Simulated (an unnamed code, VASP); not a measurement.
# Cross-check of ZrTaTeSeS2 (2H-TaSeTe under 1T-ZrS2, AC) between VASP and the unnamed code, part 2 of 2

Wanted: the spread between two codes on one cell, functional and k mesh. Of the first pair: The structure shown is the start of the unnamed-code relaxation below; VASP solves that cell, so the two are compared at the walk's first step.

VASP 6.6.1 and the unnamed code.

So far: The structure; the unnamed code: relaxation, PBE with D3(BJ).

## 3. VASP: single point, PBE with D3(BJ), start cell, pair 1

Level of this step: PBE with D3(BJ), zero-moment start; plane waves and PAW (Te, Ta_pv, Se, S, Zr_sv) (VASP).

The same cell, functional, mesh and smearing now go to VASP, with its own data sets.

Lines of VASP's logs that name or quote its potential files are left out.

INCAR

```
SYSTEM = ZrTaTeSeS2
PREC = Accurate
ENCUT = 400
EDIFF = 1E-06
NELM = 200
ISMEAR = -1
SIGMA = 0.05
LREAL = .FALSE.
ALGO = Normal
GGA = PE
IVDW = 12
NBANDS = 32
ISPIN = 2
MAGMOM = -0 -0 -0 -0 0 0
LASPH = .TRUE.
LMAXMIX = 4
LORBIT = 11
LWAVE = .FALSE.
LCHARG = .FALSE.
ISIF = 2
LDIPOL = .TRUE.
IDIPOL = 3
DIPOL = 0.5 0.5 0.503
LVHAR = .TRUE.
GGA_COMPAT = .FALSE.
NELMDL = -8
KPAR = 2
```

POSCAR

```
ZrTaTeSeS2
1.0
    3.7011300000      0.0000000000      0.0000000000
   -1.8505650000      3.2052730000      0.0000000000
    0.0000000000      0.0000000000     50.8082460000
Te Ta Se S Zr
1 1 1 2 1
Direct
    0.3333332293      0.6666664587      0.4024937212
    0.0000000000      0.0000000000      0.4416922009
    0.3333332293      0.6666664587      0.4754630183
    0.3333332293      0.6666664587      0.5354926442
    0.0000000000      0.0000000000      0.5975062788
    0.6666666147      0.3333332293      0.5664994615
```

KPOINTS

```
Automatic mesh
0
Gamma
12 12 1
0 0 0
```

The projector-augmented-wave data sets are Te, Ta_pv, Se, S and Zr_sv (PBE family, release 64).

Command:

```sh
$ mpirun -np 2 vasp_std
```

Numbers of over 12 decimals in the logs are rounded to 6 here.

The log of the run:

```text
[banner, memory and clock lines left out]
running    2 mpi-ranks, on    1 nodes
 distrk:  each k-point on    1 cores,    2 groups
 distr:  one band on    1 cores,    1 groups

 POSCAR found type information on POSCAR TeTaSeS Zr
 POSCAR found :  5 types and       6 ions
 LDA part: xc-table for (Slater+PW92), standard interpolation
|                                                                             |
|           W    W    AA    RRRRR   N    N  II  N    N   GGGG   !!!           |
|           W    W   A  A   R    R  NN   N  II  NN   N  G    G  !!!           |
|           W    W  A    A  R    R  N N  N  II  N N  N  G       !!!           |
|           W WW W  AAAAAA  RRRRR   N  N N  II  N  N N  G  GGG   !            |
|           WW  WW  A    A  R   R   N   NN  II  N   NN  G    G                |
|           W    W  A    A  R    R  N    N  II  N    N   GGGG   !!!           |
|                                                                             |
|     One of the lattice vectors is very long (>50 A), but AMIN is rather     |
|     large. This can spoil convergence since charge sloshing might occur     |
|     along the long lattice vector. If problems with convergence are         |
|     observed, try to decrease AMIN to a smaller value (e.g. 0.01).          |
|     Note: This warning only applies if the self-consistency cycle is        |
|     used.                                                                   |
|                                                                             |

 POSCAR, INCAR and KPOINTS ok, starting setup
 FFT: planning ... GRIDC
 FFT: planning ... GRID_SOFT
 FFT: planning ... GRID
 WAVECAR not read
 entering main loop
       N       E                     dE             d eps       ncg     rms          rms(c)
DAV:   1     0.332872625752E+03    0.33287E+03   -0.16762E+04  3024   0.871E+02
DAV:   2     0.106714896096E+01   -0.33181E+03   -0.32270E+03  3448   0.216E+02
DAV:   3    -0.424436064296E+02   -0.43511E+02   -0.43085E+02  3584   0.750E+01
DAV:   4    -0.445942263103E+02   -0.21506E+01   -0.21397E+01  3952   0.168E+01
DAV:   5    -0.446461098433E+02   -0.51884E-01   -0.51837E-01  3512   0.207E+00
DAV:   6    -0.446475682980E+02   -0.14585E-02   -0.14579E-02  3736   0.401E-01
DAV:   7    -0.446476213427E+02   -0.53045E-04   -0.53038E-04  3680   0.658E-02
DAV:   8    -0.446476241226E+02   -0.27799E-05   -0.27798E-05  3576   0.148E-02    0.181E+01
DAV:   9    -0.413412838686E+02    0.33063E+01   -0.12985E+01  2856   0.172E+01    0.944E+00
DAV:  10    -0.422168585096E+02   -0.87557E+00   -0.71177E+00  3536   0.124E+01    0.657E+00
DAV:  11    -0.503238346156E+02   -0.81070E+01   -0.36490E+01  4000   0.237E+01    0.157E+01
DAV:  12    -0.414974254288E+02    0.88264E+01   -0.28594E+01  3680   0.173E+01    0.350E+00
DAV:  13    -0.411570962551E+02    0.34033E+00   -0.24595E+00  2888   0.576E+00    0.202E+00
DAV:  14    -0.410666168741E+02    0.90479E-01   -0.48870E-01  3344   0.245E+00    0.137E+00
[...]
DAV:  28    -0.409618079186E+02   -0.19615E-04   -0.33131E-06  2728   0.805E-03    0.349E-02
DAV:  29    -0.409618332669E+02   -0.25348E-04   -0.31827E-06  2584   0.777E-03    0.376E-02
DAV:  30    -0.409618811098E+02   -0.47843E-04   -0.10187E-05  2624   0.147E-02    0.512E-02
DAV:  31    -0.409618881129E+02   -0.70031E-05   -0.15862E-06  2464   0.647E-03    0.501E-02
DAV:  32    -0.409618941234E+02   -0.60106E-05   -0.96197E-07  2136   0.765E-03    0.452E-02
DAV:  33    -0.409619048871E+02   -0.10764E-04   -0.23602E-06  2440   0.107E-02    0.356E-02
DAV:  34    -0.409619082431E+02   -0.33560E-05   -0.21061E-06  2560   0.509E-03    0.282E-02
DAV:  35    -0.409619084778E+02   -0.23471E-06   -0.98720E-08  1584   0.134E-03
   1 F= -.42853566E+02 E0= -.42839371E+02  d E =-.283903E-01  mag=    -0.0008
```

Parts of OUTCAR (step 3):

```text
ion  position               nearest neighbor table
   1  0.333  0.667  0.402-   2 2.92   2 2.92   2 2.92
   2  0.000  0.000  0.442-   3 2.74   3 2.74   3 2.74   1 2.92   1 2.92   1 2.92
   3  0.333  0.667  0.475-   2 2.74   2 2.74   2 2.74
   4  0.333  0.667  0.535-   6 2.65   6 2.65   6 2.65
   5  0.000  0.000  0.598-   6 2.65   6 2.65   6 2.65
   6  0.667  0.333  0.566-   5 2.65   4 2.65   5 2.65   4 2.65   4 2.65   5 2.65

  LATTYP: Found a hexagonal cell.
 ALAT       =     3.7011300000
 C/A-ratio  =    13.7277658445

 Subroutine GETGRP returns: Found  6 space group operations
 (whereof  6 operations were pure point group operations)

The static configuration has the point symmetry C_3v.

 Found     19 irreducible k-points:

   k-points           NKPTS =     19   k-points in BZ     NKDIM =     19   number of bands    NBANDS=     32

   dimension x,y,z NGX =    24 NGY =   24 NGZ =  336
   dimension x,y,z NGXF=    48 NGYF=   48 NGZF=  672

   ENCUT  =  400.0 eV  29.40 Ry    5.42 a.u.   6.04  6.04 82.86*2*pi/ulx,y,z

   NELECT =      47.0000    total number of electrons

 k-points in reciprocal lattice and weights: Automatic mesh
   0.00000000  0.00000000  0.00000000       0.007
   0.08333333  0.00000000  0.00000000       0.042
   0.16666667  0.00000000  0.00000000       0.042
   0.25000000  0.00000000  0.00000000       0.042
   0.33333333  0.00000000  0.00000000       0.042
   0.41666667  0.00000000  0.00000000       0.042
   0.50000000  0.00000000  0.00000000       0.021
   0.08333333  0.08333333  0.00000000       0.042
   0.16666667  0.08333333  0.00000000       0.083
[...]
0.33333333  0.25000000  0.00000000       0.083
   0.33333333  0.33333333  0.00000000       0.014

 dipolmoment           0.000000      0.000000      0.052312 electrons x Angstroem

 average (electrostatic) potential at core
       1 -96.7245       2 -46.3608       3 -60.8785       4 -94.0428       5 -93.8890
       6 -87.7532

 E-fermi :  -2.7399

 spin component 1
 k-point     1 :       0.0000    0.0000    0.0000
  band No.  band energies     occupation
    ...
     19      -3.9269      1.00000
     20      -3.5794      1.00000
     21      -3.5794      1.00000
     22      -3.1854      0.99986
     23      -3.1854      0.99986
     24      -2.2366      0.00004
     25      -1.8974      0.00000
     26      -1.8974      0.00000
     27      -1.2394      0.00000
     28      -0.2917      0.00000
    ...

 k-point     2 :       0.0833    0.0000    0.0000
  band No.  band energies     occupation
    ...
     19      -4.0202      1.00000
     20      -3.8938      1.00000
     21      -3.7471      1.00000
     22      -3.3681      1.00000
     23      -3.2819      0.99998
     24      -2.2885      0.00012
     25      -1.8623      0.00000
     26      -1.6965      0.00000
     27      -1.1889      0.00000
     28      -0.3615      0.00000
    ...

 k-point     3 :       0.1667    0.0000    0.0000
  band No.  band energies     occupation
    ...
     19      -4.4893      1.00000
     20      -4.1267      1.00000
     21      -4.0572      1.00000
     22      -3.6288      1.00000
     23      -3.4548      1.00000
     24      -2.5060      0.00920
     25      -1.9914      0.00000
     26      -1.2948      0.00000
     27      -1.0353      0.00000
     28      -0.6203      0.00000
    ...

 k-point     4 :       0.2500    0.0000    0.0000
  band No.  band energies     occupation
    ...
     20      -4.5199      1.00000
     21      -4.2947      1.00000
     22      -3.7722      1.00000
     23      -3.5188      1.00000
     24      -2.8506      0.90142
     25      -2.2404      0.00005
     26      -0.9135      0.00000
     27      -0.8738      0.00000
     28      -0.6252      0.00000
     29      -0.5247      0.00000
    ...

 k-point     5 :       0.3333    0.0000    0.0000
  band No.  band energies     occupation
    ...
     20      -4.7359      1.00000
     21      -4.3978      1.00000
     22      -3.9568      1.00000
     23      -3.4785      1.00000
     24      -3.1094      0.99938
     25      -2.4545      0.00331
     26      -0.6843      0.00000
     27      -0.6200      0.00000
     28      -0.5467      0.00000
     29      -0.3828      0.00000
    ...

 k-point     6 :       0.4167    0.0000    0.0000
  band No.  band energies     occupation
    ...
     20      -4.8757      1.00000
     21      -4.4073      1.00000
     22      -4.0480      1.00000
     23      -3.4360      1.00000
     24      -3.1475      0.99971
     25      -2.5827      0.04130
     26      -0.4910      0.00000
     27      -0.4393      0.00000
     28      -0.3847      0.00000
     29      -0.1055      0.00000
    ...

 Edisp (eV)   -1.89166

  Total      -8.47363    -8.47363    -9.89869     0.00000     0.00000    -0.00000
  in kB     -22.52406   -22.52406   -26.31206     0.00000     0.00000    -0.00000
  external pressure =      -23.79 kB  Pullay stress =        0.00 kB

  energy-cutoff  :      400.00
  volume of cell :      602.74
      direct lattice vectors                 reciprocal lattice vectors
     3.701130000  0.000000000  0.000000000     0.270187753  0.155992953  0.000000000
    -1.850565000  3.205273000  0.000000000     0.000000000  0.311985906  0.000000000
     0.000000000  0.000000000 50.808246000     0.000000000  0.000000000  0.019681845

 POSITION                                       TOTAL-FORCE (eV/Angst)
 -----------------------------------------------------------------------------------
     -0.00000      2.13685     20.45000        -0.000000      0.000000      1.486352
      0.00000      0.00000     22.44161        -0.000000      0.000000      0.388134
     -0.00000      2.13685     24.15744        -0.000000     -0.000000     -2.120873
     -0.00000      2.13685     27.20744         0.000000      0.000000      1.605397
      0.00000      0.00000     30.35825        -0.000000      0.000000     -1.451316
      1.85057      1.06842     28.78284         0.000000     -0.000000      0.092306
 -----------------------------------------------------------------------------------
    total drift:                                0.000001      0.001381     -0.000070

  FREE ENERGIE OF THE ION-ELECTRON SYSTEM (eV)
  ---------------------------------------------------
  free  energy   TOTEN  =       -42.8535664451 eV

  energy  without entropy=      -42.8251761585  energy(sigma->0) =      -42.83937130

 vacuum level on the upper side and lower side of the slab         2.914         2.117

 total charge
# of ion       s       p       d       tot
------------------------------------------
    1        1.383   1.956   0.040   3.379
    2        0.264   6.109   2.168   8.541
    3        1.475   2.281   0.038   3.794
    4        1.350   2.360   0.000   3.710
    5        1.348   2.355   0.000   3.703
    6        2.160   6.004   1.361   9.525
--------------------------------------------------
tot          7.980  21.065   3.607  32.652

 magnetization (x)
# of ion       s       p       d       tot
------------------------------------------
    1       -0.000  -0.000  -0.000  -0.000
    2       -0.000  -0.000  -0.001  -0.001
    3       -0.000  -0.000  -0.000  -0.000
    4       -0.000  -0.000   0.000  -0.000
    5       -0.000  -0.000   0.000  -0.000
    6       -0.000  -0.000   0.000  -0.000
--------------------------------------------------
tot         -0.000  -0.000  -0.001  -0.001

[... 6 further parts left out ...]
```

This run allows spin, but its moments start at zero, where symmetry between the spins tends to hold them. Its electron count is odd, so without a moment it is a metal by construction.

## 4. Side by side

Known differences besides the potentials themselves: the unnamed code cuts the interaction across the vacuum, VASP repeats the sheet with a dipole correction (LDIPOL); the data sets hold 69 valence electrons in the unnamed code (on its default PAW (the set named soft_2) files) and 47 in VASP; the cutoff is 420 eV in the unnamed code and 400 eV in VASP. Total energies have different zeros and are not compared.

Forces (eV/Å; atoms numbered as in POSCAR):

```csv
atom,"unnamed code x, y, z","VASP x, y, z"
Te1,"0.000, 0.000, 1.481","0.000, 0.000, 1.486"
Ta2,"0.000, 0.000, 0.396","0.000, 0.000, 0.388"
Se3,"0.000, 0.000, -2.126","0.000, 0.000, -2.121"
S4,"0.000, 0.000, 1.614","0.000, 0.000, 1.605"
S5,"0.000, 0.000, -1.455","0.000, 0.000, -1.451"
Zr6,"0.000, 0.000, 0.089","0.000, 0.000, 0.092"
```

The forces differ by 3.5 meV/Å r.m.s., which is 0.4 % of the r.m.s. force of 0.801 eV/Å (both taken over all components). VASP's last cycles still show a density residual of 3e-03, so its state may not be settled. Moments aren't recorded for both runs of this pair, so they may hold unlike magnetic states. Where the cell holds vacuum, a pressure given here is an average over it and none of the material.

## 5. The unnamed code: relaxation, PBE with D3(BJ)

This run makes the geometry at which the two programs are then compared.

The structure compared here is the end of the unnamed-code relaxation.

This is the run of step 2 again, met here at its other cell.

## 6. VASP: single point, PBE with D3(BJ), relaxed cell, pair 2

The same cell, functional, mesh and smearing now go to VASP, with its own data sets.

INCAR is that of step 3.

POSCAR

```
ZrTaTeSeS2
1.0
    3.5876175417      0.0000000000      0.0000000000
   -1.7938087709      3.1069679302      0.0000000000
    0.0000000000      0.0000000000     50.8082459839
Te Ta Se S Zr
1 1 1 2 1
Direct
    0.3333333333      0.6666666667      0.4038581975
    0.0000000000      0.0000000000      0.4413200605
    0.3333333333      0.6666666667      0.4722412384
    0.3333333333      0.6666666667      0.5379986954
    0.0000000000      0.0000000000      0.5964701991
    0.6666666667      0.3333333333      0.5672589226
```

KPOINTS is that of step 3.

Command:

```sh
$ mpirun -np 2 vasp_std
```

The log of the run:

```text
[banner, memory and clock lines left out]
running    2 mpi-ranks, on    1 nodes
[...]
LDA part: xc-table for (Slater+PW92), standard interpolation
 [... a notice as in an earlier step ...]

 POSCAR, INCAR and KPOINTS ok, starting setup
[...]
entering main loop
       N       E                     dE             d eps       ncg     rms          rms(c)
DAV:   1     0.348753923434E+03    0.34875E+03   -0.16959E+04  3008   0.877E+02
DAV:   2     0.103064680267E+01   -0.34772E+03   -0.33782E+03  3424   0.224E+02
DAV:   3    -0.422677739449E+02   -0.43298E+02   -0.42852E+02  3552   0.767E+01
DAV:   4    -0.443966374126E+02   -0.21289E+01   -0.21185E+01  3968   0.169E+01
[...]
DAV:  35    -0.414824449891E+02   -0.47174E-05   -0.28004E-07  2112   0.348E-03    0.116E-02
DAV:  36    -0.414824472506E+02   -0.22615E-05   -0.21699E-07  1728   0.196E-03    0.629E-03
DAV:  37    -0.414824480243E+02   -0.77367E-06   -0.44827E-08  1632   0.112E-03
   1 F= -.43510567E+02 E0= -.43497589E+02  d E =-.259560E-01  mag=     0.0001
```

OUTCAR, selected parts (step 6):

```text
 Edisp (eV)   -2.02812

  Total      -0.01113    -0.01113     0.04484     0.00000     0.00000     0.00000
  in kB      -0.03147    -0.03147     0.12685     0.00000     0.00000     0.00000
  external pressure =        0.02 kB  Pullay stress =        0.00 kB

 POSITION                                       TOTAL-FORCE (eV/Angst)
 -----------------------------------------------------------------------------------
     -0.00000      2.07131     20.51933        -0.000000      0.000000     -0.020452
      0.00000      0.00000     22.42270        -0.000000      0.000000     -0.007035
     -0.00000      2.07131     23.99375         0.000000     -0.000000      0.025866
     -0.00000      2.07131     27.33477        -0.000000      0.000000     -0.006917
      0.00000      0.00000     30.30560        -0.000000      0.000000      0.011305
      1.79381      1.03566     28.82143         0.000000      0.000000     -0.002767
 -----------------------------------------------------------------------------------
    total drift:                                0.000000      0.000000      0.000738

  FREE ENERGIE OF THE ION-ELECTRON SYSTEM (eV)
  ---------------------------------------------------
  free  energy   TOTEN  =       -43.5105674220 eV

  energy  without entropy=      -43.4846114096  energy(sigma->0) =      -43.49758942

 magnetization (x)
# of ion       s       p       d       tot
------------------------------------------
    1       -0.000   0.000   0.000   0.000
    2        0.000   0.000   0.000   0.000
    3        0.000   0.000   0.000   0.000
    4       -0.000  -0.000   0.000  -0.000
    5       -0.000  -0.000   0.000  -0.000
    6       -0.000   0.000   0.000   0.000
--------------------------------------------------
tot          0.000   0.000   0.000   0.000

[... 1 part as in an earlier step ...]

[... 2 further parts left out ...]
[key lines of the parts left out:]
E-fermi :  -2.5658
```

## 7. Differences

What differs besides the data sets and the points named for the pairs above, as far as they apply: the data sets hold 69 valence electrons in the unnamed code (on its default PAW (the set named soft_2) files) and 47 in VASP. Total energies have different zeros and are not compared.

The largest component of a force difference here is 25 meV/Å. Where the cell holds vacuum, a pressure given here is an average over it and none of the material.

## 8. Summary of results

| Quantity | Value |
| --- | --- |
| r.m.s. force difference (single point, PBE with D3(BJ), start cell, pair 1) | 0.44 % of the r.m.s. force |
| r.m.s. force difference (single point, PBE with D3(BJ), relaxed cell, pair 2) | 8.4 meV/Å |

What this shows: The r.m.s. force difference is 8.4 meV/Å (single point, PBE with D3(BJ), relaxed cell, pair 2), within the 12 meV/Å picked in this series as the mark of a large difference. The data sets hold unlike numbers of valence electrons (69 in the unnamed code and 47 in VASP), so part of the differences may come from the potentials. How closely two codes agree says nothing of how well the functional describes the real material.

[Lines on the potential files, build, host, timing and source positions are cut from VASP's logs without a mark.]

[Logs are printed without paths, hosts, clocks, repeated set-up lines and the standing remarks that a program may print on its own settings, such as how far it seeks lower states.]

[Hosts, paths, dates, database ids (printed as entryN), source tags and the programs' standing remarks are cut or masked in the printed files.]

[VASP runs that did not converge can be left out without a line of their own.]
